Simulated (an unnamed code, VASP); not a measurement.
# Cross-check of BiAs between VASP and the unnamed code, part 2 of 2

Aim: how closely do two programs agree when they are given the same cell, functional and k mesh? The cell is generated by rule, not measured, and may not be a known phase. Of the first pair: The cell is taken from a series of runs on this material, whose earlier steps may have relaxed, scaled, displaced or heated it; both programs get it as it stands.

VASP 6.6.1 and the unnamed code.

So far: Starting point; VASP: relaxation of cell and atoms, PBEsol, pair 1; the unnamed code: relaxation of cell and atoms, PBEsol, pair 1; Differences.

## (5) the unnamed code: relaxation of cell and atoms, PBEsol, pair 2

Level of this step: the unnamed code beside VASP: Kohn-Sham DFT, plane waves, PBEsol (unnamed code).

The relaxed volume is the usual yardstick between codes: in a stiff, nearly cubic crystal its relative difference is about their pressure difference at one cell divided by the bulk modulus. Its start cell is another than that of the pair before, and may be another structure of the material.

The two relaxations start from unlike cells of this crystal, so only their ends are compared.

Input file input.yaml:

```yaml
crystal:
  lattice:
    - [2.07808, 1.19978, 3.72958]
    - [-2.07808, 1.19978, 3.72958]
    - [0.0, -2.39956, 3.72958]
  atoms:
    - { symbol: Bi, position: [0.5, 0.5, 0.5] }
    - { symbol: As, position: [0.0, 0.0, 0.0] }
kpoints:
  mp_grid: { grid: [12, 12, 12] }
hamiltonian:
  xc: pbesol
scf:
  occupations: { method: gaussian, width: 0.1 }
output:
  forces: true
  stress: true
  eigenvalues: true
  write_density: true
  write_potential: true
  elf: true
  volumetric_format: npy
relax:
  adjacent_minimum: "off"
  f_tol: 0.005
  max_steps: 80
  cell: { stress_tol: 0.05 }
```

Launch:

```
dft run input.yaml --threads 4 --pin off --max-ram 8192MiB --backend cpu --events-out ev --progress --plain --runs-dir out
```

Numbers of over 12 decimals in the logs are rounded to 6 here.

The program printed:

```text
[...]
Crystal: 2 atoms, lattice volume = 55.792 Å³
Basis set: ecut = 420 eV, 1087 PW (Γ), exchange–correlation on 60×60×60 points (8 copies of the dense FFT grid, shifted against one another)
Bands: 19, of which v1, the nominal top of the filled ones, is band 15 counted from 1 (14 counted from 0)
Symmetry: 12 space group operations
[...]
k-points: 189 of 1728
[...]
k-point 188: bands = [... 11 lower, 0.0114, 10.2705, 10.2705, 10.7586, 11.0025, 11.0100, 11.0100, 19.8657]
--- Relaxed structure (4 steps of the walk, 4 accepted, 1 SCFs on fresh bases) ---
[...]
cell:  # Å, volume = 52.4832 Å³
    - [2.100989, 1.213006, 3.432274]
    - [-2.100989, 1.213006, 3.432274]
    - [0, -2.426013, 3.432274]
  atoms:
    - { symbol: Bi, position: [0.5, 0.5, 0.5] }
    - { symbol: As, position: [0, 0, 0] }
[key lines of the parts left out:]
SCF converged after 6 iterations
Free energy (F): -17055.013421 eV
Fermi energy:    10.967352 eV
P = ⅓ Tr σ = -0.0308 GPa (-0.308 kbar)
```

Run time: 13 s. Hardware: 4 threads of Arm Neoverse V2, shared host; peak memory 0.5 GiB.

## (6) VASP: relaxation of cell and atoms, PBEsol, pair 2

Its own start cell and the same functional, mesh and smearing now go to VASP, with its own data sets.

Input file INCAR:

```
SYSTEM = BiAs
PREC = Accurate
ENCUT = 500
EDIFF = 1E-07
NELM = 120
ISMEAR = 0
SIGMA = 0.1
LREAL = .FALSE.
ALGO = Normal
GGA = PS
NBANDS = 16
LORBIT = 11
LWAVE = .FALSE.
LCHARG = .FALSE.
ISIF = 3
IBRION = 2
NSW = 80
EDIFFG = -0.005
LASPH = .TRUE.
GGA_COMPAT = .FALSE.
NELMIN = 4
```

Input file POSCAR:

```
BiAs
1.0
    2.1007491864      1.2128680594      3.4347369976
   -2.1007491864      1.2128680594      3.4347369976
    0.0000000000     -2.4257361189      3.4347369976
Bi As
1 1
Direct
    0.5000000000      0.5000000000      0.5000000000
    0.0000000000      0.0000000000      0.0000000000
```

Input file KPOINTS:

```
Automatic mesh
0
Gamma
12 12 12
0 0 0
```

The projector-augmented-wave data sets are Bi_d and As (PBE family, release 64).

Launch:

```
mpirun -np 1 vasp_std
```

The program printed:

```text
[banner, memory and clock lines left out]
running    1 mpi-ranks, on    1 nodes
[...]
[... a notice as in an earlier step ...]

 LDA part: xc-table for (Slater+PW92), standard interpolation
 POSCAR, INCAR and KPOINTS ok, starting setup
[...]
entering main loop
       N       E                     dE             d eps       ncg     rms          rms(c)
DAV:   1     0.140408463446E+03    0.14041E+03   -0.10470E+04  6048   0.133E+03
DAV:   2    -0.363361371834E+00   -0.14077E+03   -0.13813E+03  6616   0.336E+02
DAV:   3    -0.938301453374E+01   -0.90197E+01   -0.89406E+01  7736   0.843E+01
DAV:   4    -0.957984350807E+01   -0.19683E+00   -0.19679E+00  7712   0.142E+01
[...]
DAV:  13    -0.940165818932E+01    0.12610E-06   -0.16274E-07  6632   0.437E-03    0.301E-03
DAV:  14    -0.940165830153E+01   -0.11222E-06   -0.52135E-07  6544   0.694E-03    0.123E-03
DAV:  15    -0.940165835371E+01   -0.52175E-07   -0.11415E-07  4584   0.280E-03
   1 F= -.94016584E+01 E0= -.94007551E+01  d E =-.940166E+01
[...]
N       E                     dE             d eps       ncg     rms          rms(c)
DAV:   1    -0.940167540997E+01   -0.17108E-04   -0.61983E-04  7232   0.187E-01    0.183E-02
DAV:   2    -0.940166785277E+01    0.75572E-05   -0.21634E-05  8536   0.675E-02    0.116E-02
DAV:   3    -0.940166306408E+01    0.47887E-05   -0.84895E-06  8696   0.567E-02    0.110E-03
DAV:   4    -0.940166317012E+01   -0.10604E-06   -0.15843E-06  7000   0.127E-02    0.570E-04
DAV:   5    -0.940166317281E+01   -0.26962E-08   -0.47482E-08  4088   0.311E-03
   2 F= -.94016632E+01 E0= -.94007601E+01  d E =-.481910E-05
 trial-energy change:   -0.000005  1 .order   -0.000005   -0.000006   -0.000004
 step:   3.1669(harm=  3.1669)  dis= 0.00000  next Energy=    -9.401668 (dE=-0.928E-05)
 reached required accuracy - stopping structural energy minimisation
```

Parts of OUTCAR (step 6):

```text
  Total        0.0073704      0.0073704     -0.0057146      0.0000000      0.0000000      0.0000000
  in kB        0.2248893      0.2248893     -0.1743660      0.0000000      0.0000000      0.0000000
  external PRESSURE =       0.0918042 kB  Pullay stress =       0.0000000 kB

 POSITION                                       TOTAL-FORCE (eV/Angst)
 -----------------------------------------------------------------------------------
      0.00000     -0.00000      5.15052        -0.000000     -0.000000     -0.000000
     -2.10107     -1.21305      6.86736         0.000000      0.000000      0.000000
 -----------------------------------------------------------------------------------
    total drift:                               -0.000000      0.000000     -0.000000

  FREE ENERGIE OF THE ION-ELECTRON SYSTEM (eV)
  ---------------------------------------------------
  free  energy   TOTEN  =        -9.4016631728 eV

  energy  without entropy=       -9.3998570957  energy(sigma->0) =       -9.40076013

[... 2 parts as in an earlier step ...]

[... 2 further parts left out ...]
[key lines of the parts left out:]
E-fermi :   6.5202
```

The gap is under twice the smearing width, so the edge states are partly filled and the run can't tell a small gap from a semimetal.

## (7) Comparison

What differs besides the data sets and the points named for the pairs above, as far as they apply: the data sets hold 30 valence electrons in the unnamed code (on its default PAW (the set named soft_2) files) and 20 in VASP. Total energies have different zeros and are not compared.

Both answers:

```tsv
quantity	unnamed code	VASP	difference
volume (Å³)	52.48	52.51	-0.05 %
edge a after relaxation, in the typed setting (Å)	4.203	4.204	-0.03 %
```

## (8) What came out

```
difference in volume (relaxation of cell and atoms, PBEsol, pair 1) : -0.068 %
difference in volume (relaxation of cell and atoms, PBEsol, pair 2) : -0.049 %
```

The difference in volume is -0.068 % (relaxation of cell and atoms, PBEsol, pair 1), within the 1.2 % picked in this series as the mark of a large difference, as far as the stopping tolerances let one tell. The data sets hold unlike numbers of valence electrons (30 in the unnamed code and 20 in VASP), so part of the differences may come from the potentials. Such differences can come from data sets, numerical settings and the points named under the comparisons, not from the functional's error against experiment.

[Lines on the potential files, build, host, timing and source positions are cut from VASP's logs without a mark.]

[Logs are printed without paths, hosts, clocks, repeated set-up lines and the standing remarks that a program may print on its own settings, such as how far it seeks lower states.]

[Hosts, paths, dates, database ids (printed as entryN), source tags and the programs' standing remarks are cut or masked in the printed files.]

[VASP runs that did not converge can be left out without a line of their own.]
